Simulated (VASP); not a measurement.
# MgBe18 in VASP: further runs

Runs on MgBe18. Level: PBE. Tasks: single point.

Everything below comes from runs of VASP 6.6.1. Logs are shortened: lines on timing, memory, paths and dates and some standing lists are left out, and cuts for length are marked.

## 1. The cell of the first run

The cell holds a slab with vacuum, 19 atoms: a = 4.580 Å, b = 6.870 Å, c = 16.588 Å, α = 90.00°, β = 90.00°, γ = 60.00°.

## 2. Single point, PBE

INCAR

```
ALGO = Normal
EDIFF = 1E-6
ENCUT = 520
GGA = PE
ISIF = 2
ISMEAR = 0
LASPH = T
LCHARG = F
LREAL = Auto
LWAVE = F
NBANDS = 34
NELM = 80
PREC = Accurate
SIGMA = 0.1
```

KPOINTS

```
k-points
0
Gamma
  4 3 1
```

POSCAR

```
MgBe18
1.0
    4.5800000000      0.0000000000      0.0000000000
    3.4350000000      5.9495950000      0.0000000000
    0.0000000000      0.0000000000     16.5884300000
Be Mg
18 1
Direct
    0.0000000000      0.0000000000      0.0602829804
    0.5000000000      0.0000000000      0.0602829804
    0.0000000420      0.3333332773      0.0602829804
    0.5000000420      0.3333332773      0.0602829804
   -0.0000000420      0.6666667227      0.0602829804
    0.4999999580      0.6666667227      0.0602829804
   -0.1661229351      0.2252911333      0.1699120411
    0.3324672511      0.2168556011      0.1697021358
   -0.1614213884      0.5526587944      0.1714138710
    0.3262200849      0.5653315898      0.1690395655
   -0.1712374490      0.8897681271      0.1695906725
    0.3401356229      0.8884150938      0.1705221049
    0.0054263309     -0.0074534485      0.2756503780
    0.4992329745     -0.0002966588      0.2816191165
   -0.0012589750      0.3326483567      0.2820696715
    0.4803588383      0.3436933102      0.2699661149
   -0.0068706738      0.6696001997      0.2816188753
    0.5011127817      0.6625343406      0.2817259379
    0.7011694323      0.2053726346      0.3999752237
```

Potentials or basis: VASP PAW PBE potentials, release 64 (Be, Mg).

Started as:

```console
$ cat potpaw_PBE.64/Be/POTCAR potpaw_PBE.64/Mg/POTCAR > POTCAR
$ mpirun -np 1 vasp_std > vasp.out
```

OUTCAR:

```text
EDIFF = 1E-6
   ENCUT = 520
   GGA = PE
   ISIF = 2
   ISMEAR = 0
   LASPH = T
   LREAL = Auto
   NELM = 80
   PREC = Accurate

 ion  position               nearest neighbor table
   1  0.000  0.000  0.060-  11 2.25   7 2.26  12 2.27   5 2.29   3 2.29   6 2.29   4 2.29   2 2.29
                             2 2.29
   2  0.500  0.000  0.060-   8 2.23  11 2.23  12 2.24   6 2.29   4 2.29   3 2.29   5 2.29   1 2.29
                             1 2.29
   3  0.000  0.333  0.060-   7 2.24   8 2.24   9 2.26   1 2.29   2 2.29   4 2.29   4 2.29   6 2.29
                             5 2.29
   4  0.500  0.333  0.060-   7 2.25   8 2.27  10 2.27   2 2.29   1 2.29   3 2.29   3 2.29   5 2.29
                             6 2.29
   5  1.000  0.667  0.060-  10 2.22  11 2.25   9 2.27   1 2.29   2 2.29   6 2.29   6 2.29   4 2.29
                             3 2.29
   6  0.500  0.667  0.060-  10 2.22  12 2.26   9 2.28   2 2.29   1 2.29   5 2.29   5 2.29   3 2.29
                             4 2.29
   7  0.834  0.225  0.170-  16 2.17  13 2.23   3 2.24   4 2.25   8 2.26   1 2.26   9 2.26  15 2.27
                            12 2.32  11 2.32   8 2.33  10 2.33
   8  0.332  0.217  0.170-  16 2.14   2 2.23  12 2.24   3 2.24   7 2.26  11 2.26  14 2.26   4 2.27
                             9 2.28  15 2.29   7 2.33  10 2.38
   9  0.839  0.553  0.171-  17 2.25  15 2.25   3 2.26   7 2.26   5 2.27  18 2.27  10 2.28   6 2.28
                             8 2.28  11 2.29  12 2.29  10 2.30
  10  0.326  0.565  0.169-  16 2.13   6 2.22   5 2.22  12 2.25  11 2.25  18 2.26   4 2.27   9 2.28
                            17 2.29   9 2.30   7 2.33   8 2.38
  11  0.829  0.890  0.170-  13 2.20   2 2.23  12 2.24   5 2.25   1 2.25  10 2.25   8 2.26  14 2.27
                            17 2.27   9 2.29   7 2.32  12 2.34
  12  0.340  0.888  0.171-  13 2.19   8 2.24   2 2.24  11 2.24  14 2.25  10 2.25   6 2.26   1 2.27
                            18 2.28   9 2.29   7 2.32  11 2.34
  13  0.005  0.993  0.276-  12 2.19  11 2.20   7 2.23  17 2.25  18 2.27  14 2.29  14 2.30  15 2.32
                            19 2.51
  14  0.499  1.000  0.282-  12 2.25   8 2.26  17 2.26  11 2.27  13 2.29  15 2.29  13 2.30  18 2.31
                            16 2.33  19 2.83
  15  0.999  0.333  0.282-  16 2.25   9 2.25   7 2.27  18 2.27   8 2.29  14 2.29  17 2.30  13 2.32
                            16 2.35  19 2.76
  16  0.480  0.344  0.270-  10 2.13   8 2.14   7 2.17  17 2.24  18 2.25  15 2.25  14 2.33  15 2.35
                            19 2.37
  17  0.993  0.670  0.282-  16 2.24   9 2.25  13 2.25  14 2.26  11 2.27  18 2.28  10 2.29  15 2.30
                            18 2.30
  18  0.501  0.663  0.282-  16 2.25  10 2.26   9 2.27  13 2.27  15 2.27  17 2.28  12 2.28  17 2.30
                            14 2.31
  19  0.701  0.205  0.400-  16 2.37  13 2.51  15 2.76  14 2.83

  LATTYP: Found a simple monoclinic cell.
 ALAT       =     4.5800000000
 B/A-ratio  =     3.6219279476
 C/A-ratio  =     1.3228757576
 COS(beta)  =    -0.1889822219

  Lattice vectors:

 A1 = (   4.5800000000,   0.0000000000,   0.0000000000)
 A2 = (   0.0000000000,   0.0000000000, -16.5884300000)
 A3 = (  -1.1450000000,   5.9495950000,   0.0000000000)

Analysis of symmetry for initial positions (statically):
=====================================================================
 Subroutine PRICEL returns:
 Original cell was already a primitive cell.

 Routine SETGRP: Setting up the symmetry group for a
 simple monoclinic supercell.

 Subroutine GETGRP returns: Found  1 space group operations
 (whereof  1 operations were pure point group operations)
 out of a pool of  4 trial point group operations.

The static configuration has the point symmetry C_1 .

Analysis of symmetry for dynamics (positions and initial velocities):
=====================================================================
 Subroutine PRICEL returns:
 Original cell was already a primitive cell.

 Routine SETGRP: Setting up the symmetry group for a
 simple monoclinic supercell.

 Subroutine GETGRP returns: Found  1 space group operations
 (whereof  1 operations were pure point group operations)
 out of a pool of  4 trial point group operations.

The dynamic configuration has the point symmetry C_1 .

 Subroutine INISYM returns: Found  1 space group operations
 (whereof  1 operations are pure point group operations),
 and found     1 'primitive' translations

----------------------------------------------------------------------------------------

                                     Primitive cell

  volume of cell :     452.0205

  direct lattice vectors                    reciprocal lattice vectors
     4.580000000  0.000000000  0.000000000     0.218340611 -0.126059001  0.000000000
     3.435000000  5.949595000  0.000000000     0.000000000  0.168078668  0.000000000
     0.000000000  0.000000000 16.588430000     0.000000000  0.000000000  0.060282980

  length of vectors
     4.580000000  6.870000412 16.588430000     0.252118016  0.168078668  0.060282980

  position of ions in fractional coordinates (direct lattice)
     0.000000000  0.000000000  0.060282980
     0.500000000  0.000000000  0.060282980
     0.000000042  0.333333277  0.060282980
     0.500000042  0.333333277  0.060282980
     0.999999958  0.666666723  0.060282980
     0.499999958  0.666666723  0.060282980
[... 11 lines left out ...]
     0.501112782  0.662534341  0.281725938
     0.701169432  0.205372635  0.399975224

  ion indices of the primitive-cell ions
   primitive index   ion index
                 1           1
                 2           2
                 3           3
                 4           4
                 5           5
                 6           6
[... 11 lines left out ...]
                18          18
                19          19

----------------------------------------------------------------------------------------

 KPOINTS: k-points

Automatic generation of k-mesh.
 Grid dimensions read from file:
 generate k-points for:    4    3    1

 Generating k-lattice:

  Cartesian coordinates                     Fractional coordinates (reciprocal lattice)
     0.054585153 -0.031514750  0.000000000     0.250000000  0.000000000  0.000000000
     0.000000000  0.056026223  0.000000000     0.000000000  0.333333333  0.000000000
     0.000000000  0.000000000  0.060282980     0.000000000  0.000000000  1.000000000

  Length of vectors
     0.063029504  0.056026223  0.060282980

  Shift w.r.t. Gamma in fractional coordinates (k-lattice)
     0.000000000  0.000000000  0.000000000

 Subroutine IBZKPT returns following result:
 ===========================================

 Found      7 irreducible k-points:

 Following reciprocal coordinates:
            Coordinates               Weight
  0.000000  0.000000  0.000000      1.000000
  0.250000  0.000000  0.000000      2.000000
  0.500000  0.000000  0.000000      1.000000
  0.000000  0.333333  0.000000      2.000000
  0.250000  0.333333  0.000000      2.000000
  0.500000  0.333333  0.000000      2.000000
 -0.250000  0.333333  0.000000      2.000000
   k-points           NKPTS =      7   k-points in BZ     NKDIM =      7   number of bands    NBANDS=     34
   number of dos      NEDOS =    301   number of ions     NIONS =     19
   total plane-waves  NPLWV = 244944
   dimension x,y,z NGX =    36 NGY =   54 NGZ =  126
   dimension x,y,z NGXF=    72 NGYF=  108 NGZF=  252
   ions per type =              18   1
   NGX,Y,Z   is equivalent  to a cutoff of  13.07, 13.07, 12.63 a.u.
   NGXF,Y,Z  is equivalent  to a cutoff of  26.13, 26.13, 25.25 a.u.
 SYSTEM =  unknown system
   PREC   = accura    normal or accurate (medium, high low for compatibility)
   ISTART =      0    job   : 0-new  1-cont  2-samecut
   ICHARG =      2    charge: 1-file 2-atom 10-const
   ISPIN  =      1    spin polarized calculation?
   LNONCOLLINEAR =      F non collinear calculations
   LSORBIT =      F    spin-orbit coupling
   LASPH  =      T    aspherical Exc in radial PAW
   ENCUT  =  520.0 eV  38.22 Ry    6.18 a.u.   8.52 12.77 30.84*2*pi/ulx,y,z
   NELM   =     80;   NELMIN=  2; NELMDL= -5     # of ELM steps
   EDIFF  = 0.1E-05   stopping-criterion for ELM
   LREAL  =      T    real-space projection
   EDIFFG = 0.1E-04   stopping-criterion for IOM
   NSW    =      0    number of steps for IOM
   IBRION =     -1    ionic relax: 0-MD 1-quasi-New 2-CG
   NFREE  =      0    steps in history (QN), initial steepest desc. (CG)
   ISIF   =      2    stress and relaxation
   ISYM   =      2    0-nonsym 1-usesym 2-fastsym
   POTIM  = 0.5000    time-step for ionic-motion
   TEBEG  =    0.0;   TEEND  =   0.0 temperature during run
   PSTRESS=    0.0 pullay stress
   NELECT =      38.0000    total number of electrons
   NUPDOWN=      -1.0000    fix difference up-down
   EMIN   =  10.00;   EMAX   =-10.00  energy-range for DOS
   EFERMI =   0.00;   METHOD = LEGACY
   ISMEAR =     0;   SIGMA  =   0.10  broadening in eV -4-tet -1-fermi 0-gaus
   EFERMI_NEDOS =   21; number of points for ismear=-14 and -15
   IALGO  =     38    algorithm
   IMIX   =      4    mixing-type and parameters
     AMIX     =   0.40;   BMIX     =  1.00
     AMIX_MAG =   1.60;   BMIX_MAG =  1.00
  volume/ion in A,a.u.               =      23.79       160.55
  Fermi-wavevector in a.u.,A,eV,Ry     =   0.717161  1.355238  6.997746  0.514320
  Thomas-Fermi vector in A             =   1.805769
   LORBIT       =      0    0 simple, 1 ext, 2 COOP (PROOUT), +10 PAW based schemes
   GGA     = PE    functional components
   LHFCALC =     F    Hartree Fock is set to
   AEXX    =    0.0000 exact exchange contribution
   IVDW    =     0    specifies the selected vdW correction
   LEPSILON=     F    determine dielectric tensor
   LRPA    =     F    only Hartree local field effects (RPA)
 non-spin polarized calculation
 Gauss-broadening in eV      SIGMA  =   0.10
  energy-cutoff  :      520.00
  volume of cell :      452.02
 maximum number of plane-waves:     12191
 NGX is ok and might be reduce to    36
   NGX = 17   NGY = 25   NGZ = 61

 number of electron      38.0000000 magnetization

 Free energy of the ion-electron system (eV)
  ---------------------------------------------------
  ext. energy  EPLUGINS =         0.00000000
  ---------------------------------------------------
  free energy    TOTEN  =       -63.16510555 eV

  energy without entropy =      -63.14010799  energy(sigma->0) =      -63.15260677

 E-fermi :  -0.3244     XC(G=0):  -5.1879

 val. band max:       -0.4369973066   @ k =   0.2500   0.0000   0.0000
 cond. band min:      -0.2813186059   @ k =   0.5000   0.3333   0.0000
 fundamental gap:      0.1556787007
 Fermi energy:        -0.3243917875

 k-point     1 :       0.0000    0.0000    0.0000
  band No.  band energies     occupation
      1     -10.0006      2.00000
      2      -7.9139      2.00000
      3      -6.8590      2.00000
      4      -6.8425      2.00000
      5      -5.0905      2.00000
      6      -4.7196      2.00000
[... 23 lines left out ...]
     30       3.6096      0.00000
     31       3.7761      0.00000

 k-point     2 :       0.2500    0.0000    0.0000
  band No.  band energies     occupation
      1      -9.5546      2.00000
      2      -7.5873      2.00000
      3      -7.4461      2.00000
      4      -6.4181      2.00000
      5      -6.0413      2.00000
      6      -5.4908      2.00000
[... 23 lines left out ...]
     30       3.4585      0.00000
     31       3.6561      0.00000

 k-point     3 :       0.5000    0.0000    0.0000
  band No.  band energies     occupation
      1      -8.2282      2.00000
      2      -8.2138      2.00000
      3      -7.4397      2.00000
      4      -7.4194      2.00000
      5      -6.1791      2.00000
      6      -6.0633      2.00000
[... 125 lines left out ...]
     30       4.1564      0.00000
     31       4.4392      0.00000

 k-point     7 :      -0.2500    0.3333    0.0000
  band No.  band energies     occupation
      1      -8.9440      2.00000
      2      -8.7993      2.00000
      3      -6.8927      2.00000
      4      -6.8160      2.00000
      5      -6.6598      2.00000
      6      -5.2050      2.00000
[... 23 lines left out ...]
     30       3.7766      0.00000
     31       4.0596      0.00000
 [bands above 31 left out]

------------------------ aborting loop because EDIFF is reached ----------------------------------------

  FORCE on cell =-STRESS in cart. coord.  units (eV):
  Direction    XX          YY          ZZ          XY          YZ          ZX
  --------------------------------------------------------------------------------------
  -------------------------------------------------------------------------------------
  Total      -11.6416070    -12.9967261      0.0217441      1.5094942     -0.1909515     -0.0713141
  in kB      -41.2634325    -46.0666235      0.0770716      5.3503704     -0.6768236     -0.2527715
  external PRESSURE =     -29.0843281 kB  Pullay stress =       0.0000000 kB

 VOLUME and BASIS-vectors are now :
 -----------------------------------------------------------------------------
  energy-cutoff  :      520.00
  volume of cell :      452.02
      direct lattice vectors                 reciprocal lattice vectors
     4.580000000  0.000000000  0.000000000     0.218340611 -0.126059001  0.000000000
     3.435000000  5.949595000  0.000000000     0.000000000  0.168078668  0.000000000
     0.000000000  0.000000000 16.588430000     0.000000000  0.000000000  0.060282980

 POSITION                                       TOTAL-FORCE (eV/Angst)
 -----------------------------------------------------------------------------------
      0.00000      0.00000      1.00000        -0.006226     -0.010350     -0.014195
      2.29000      0.00000      1.00000         0.014910      0.016083     -0.001858
      1.14500      1.98320      1.00000         0.050207     -0.017899      0.016332
      3.43500      1.98320      1.00000        -0.061703      0.044803     -0.017353
      6.87000      3.96640      1.00000        -0.032728      0.023228     -0.009467
      4.58000      3.96640      1.00000         0.046765     -0.023802     -0.009107
[... 11 lines left out ...]
      4.57090      3.94181      4.67339         0.001650      0.003503      0.002172
      3.91681      1.22188      6.63496        -0.007999     -0.033993     -0.003681
 -----------------------------------------------------------------------------------
    total drift:                               -0.001186     -0.000356     -0.000376

  FREE ENERGIE OF THE ION-ELECTRON SYSTEM (eV)
  ---------------------------------------------------
  free  energy   TOTEN  =       -63.1651055450 eV

  energy  without entropy=      -63.1401079942  energy(sigma->0) =      -63.15260677
```

Wall time 5.9 min (1 thread of Intel Xeon 8259CL, shared host); peak memory 0.53 GiB.

What came out:

| Quantity | Value |
| --- | --- |
| Free energy | -63.1651 eV |
| Largest force | 0.078 eV/Å |
| Band gap on the k mesh | zero (bands 19 and 20 overlap by 0.70 eV) |

Forces in eV/Å, atoms in the order of the input:
```
Be  -0.006 -0.010 -0.014
Be   0.015  0.016 -0.002
Be   0.050 -0.018  0.016
Be  -0.062  0.045 -0.017
Be  -0.033  0.023 -0.009
Be   0.047 -0.024 -0.009
Be   0.004  0.001  0.002
Be  -0.005  0.002  0.000
Be   0.000 -0.005 -0.001
Be   0.006  0.006  0.003
Be  -0.001  0.007 -0.003
Be   0.004 -0.006 -0.002
Be   0.000 -0.004 -0.001
Be  -0.008  0.002  0.002
Be   0.002 -0.002  0.006
Be  -0.002 -0.003  0.023
Be  -0.004  0.001  0.007
Be   0.002  0.004  0.002
Mg  -0.008 -0.034 -0.004
```

Caveat: the k points lie up to 0.38 Å⁻¹ apart, too coarse for converged energies and pressures of a metal; there is no dipole correction, which matters where the two faces differ.

## 3. Single point, PBE

INCAR

```
SYSTEM = MgBe18
ALGO = Normal ; EDIFF = 1E-6
ENCUT = 520 ; GGA = PE
ISIF = 2 ; ISMEAR = 0
LASPH = .True. ; LCHARG = .True.
LELF = .True. ; LREAL = Auto
LVHAR = .True. ; LWAVE = .False.
NBANDS = 34 ; NELM = 80
PREC = Accurate ; SIGMA = 0.1
```

KPOINTS

```
k-points
0
Gamma
  4 3 1
  0 0 0
```

POSCAR

```
MgBe18
1.0
    4.5800000000      0.0000000000      0.0000000000
    3.4350000000      5.9495950000      0.0000000000
    0.0000000000      0.0000000000     16.5884300000
Be Mg
18 1
Direct
    0.0000000000      0.0000000000      0.0602829804
    0.5000000000      0.0000000000      0.0602829804
    0.0000000420      0.3333332773      0.0602829804
    0.5000000420      0.3333332773      0.0602829804
   -0.0000000420      0.6666667227      0.0602829804
    0.4999999580      0.6666667227      0.0602829804
   -0.1654880118      0.2237071599      0.1695112798
    0.3326268891      0.2163609456      0.1689059182
   -0.1623614204      0.5542784005      0.1710752012
    0.3272601323      0.5642898382      0.1689572793
   -0.1703136988      0.8904313655      0.1704922045
    0.3378057155      0.8889050431      0.1714519096
    0.0003508251     -0.0036511729      0.2790502778
    0.4991836054      0.0009877983      0.2828676975
    0.0017928511      0.3327475232      0.2787164910
    0.4819429384      0.3390373630      0.2688601031
   -0.0054714921      0.6688956139      0.2816104357
    0.5008634274      0.6619759832      0.2820590616
    0.7012607216      0.2725580481      0.4004269241
```

Potentials or basis: VASP PAW PBE potentials, release 64 (Be, Mg).

Started as:

```console
$ cat potpaw_PBE.64/Be/POTCAR potpaw_PBE.64/Mg/POTCAR > POTCAR
$ mpirun -np 1 vasp_std > vasp.out
```

Wall time 5.4 min (1 thread of Intel Xeon 8259CL, shared host); peak memory 0.53 GiB.

It converged, with:

| Item | Value |
| --- | --- |
| Free energy | -63.1479 eV |
| Largest force | 0.081 eV/Å |
| Band gap on the k mesh | zero (bands 19 and 20 overlap by 0.70 eV) |

Forces on the atoms (eV/Å):
```
Be  -0.003 -0.039  0.003
Be   0.011 -0.018  0.007
Be   0.031 -0.001 -0.004
Be  -0.057  0.052 -0.024
Be  -0.020  0.032  0.002
Be   0.039 -0.005 -0.021
Be   0.012  0.006  0.003
Be  -0.010 -0.004  0.000
Be  -0.003 -0.012 -0.002
Be   0.008  0.014  0.002
Be  -0.005  0.012 -0.004
Be   0.009 -0.009  0.000
Be  -0.001 -0.014 -0.003
Be  -0.003  0.008  0.003
Be  -0.006 -0.003  0.009
Be   0.000  0.005  0.025
Be  -0.009 -0.005  0.006
Be   0.003  0.009  0.000
Mg   0.002 -0.027 -0.003
```

Levels at points of the mesh, in eV from the Fermi level:
```
           k point  band 17  band 18  band 19  band 20  band 21  band 22
(0.00, 0.00, 0.00)    -1.24    -0.29    -0.26    -0.20     1.24     1.59
(0.50, 0.00, 0.00)    -0.45    -0.22    -0.10     0.11     0.65     0.73
```

Caveat: the k points lie up to 0.38 Å⁻¹ apart, too coarse for converged energies and pressures of a metal; there is no dipole correction, which matters where the two faces differ.

(Continued in part 2 of 2.)

The gap in the log of VASP goes by the Fermi energy; the results here count the filled bands.